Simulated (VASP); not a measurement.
A 63-atom supercell of AlAs (zinc blende) holds Al vacancy in charge state +0. It is relaxed twice, with the total moment held at 1 and at 3 μB. Method: PBE GGA, VASP's PBE PAW potentials (set 64) (plane waves; VASP). Settings: PREC = Normal, LREAL = Auto, ISYM = 0, EDIFF = 1E-5, 400 eV cut-off, 1×1×1 Γ-centred mesh, Gaussian smearing of 0.050 eV, potentials Al As.

The supercell is sampled at Γ alone, which is coarse: total energies, pressure and levels can be off, energies of defects by several tenths of an eV.

Problem. Which spin state lies lower, and by how much?

Solution. The state with 3 μB lies lower, by 0.12 eV.

The cell is a supercell with a defect, built from AlAs (zinc blende).
